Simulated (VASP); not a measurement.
Wanted: the native input for a VASP 6.6.1 run.

- Task: single point
- Functional: PBE
- Dispersion: D3(BJ)
- Potentials or basis: VASP PAW PBE potentials, release 64 (Ni, S)
- Cutoff: 520 eV
- k mesh: 12 × 12 × 1
- Occupations: gaussian, width 0.1 eV
- Spin: no spin polarisation
- Dipole correction: yes
- Further INCAR settings: ALGO = Fast; EDIFF = 1e-07; NBANDS = 18

The structure of NiS2 lies in POSCAR:

```
NiS2
1.0
    3.4866830061      0.0000000000      0.0000000000
   -1.7433415030      3.0195560582      0.0000000000
    0.0000000000      0.0000000000     21.7936205568
Ni S
1 2
Direct
    0.0000000000      0.0000000000      0.2557356234
    0.3333333333      0.6666666667      0.3049888045
    0.3333333333      0.6666666667      0.2064824423
```

The cell was built by a generator and needn't be a form met in nature.

The cell isn't the ideal one: the lower layer alone in the bilayer's cell.

One way to write it, as run:

INCAR

```
SYSTEM = NiS2
ALGO = Fast ; DIPOL = 0.5 0.5 0.256
EDIFF = 1E-7 ; ENCUT = 520
GGA = PE ; IDIPOL = 3
ISIF = 2 ; ISMEAR = 0
IVDW = 12 ; LASPH = .TRUE.
LCHARG = .FALSE. ; LDIPOL = .TRUE.
LREAL = .FALSE. ; LWAVE = .FALSE.
NBANDS = 18 ; NELM = 100
PREC = Accurate ; SIGMA = 0.1
```

KPOINTS

```
k-points
0
G
  12 12 1
  0 0 0
```

Potentials or basis: VASP PAW PBE potentials, release 64 (Ni, S).

Launch:

```sh
$ cat potpaw_PBE.64/Ni/POTCAR potpaw_PBE.64/S/POTCAR > POTCAR
$ mpirun -np 1 vasp_std > vasp.out
```

Results of the run:

The largest force is 0.141 eV/Å, the band gap on the k mesh is none (metal or under the smearing width) and the dispersion energy per atom is -0.221 eV.

Caveat: the run has no spin polarisation.

Run time: 97 s on 1 thread of Intel(R) Xeon(R) 6975P-C (Granite Rapids), with other jobs on the host, peak memory 0.37 GiB.
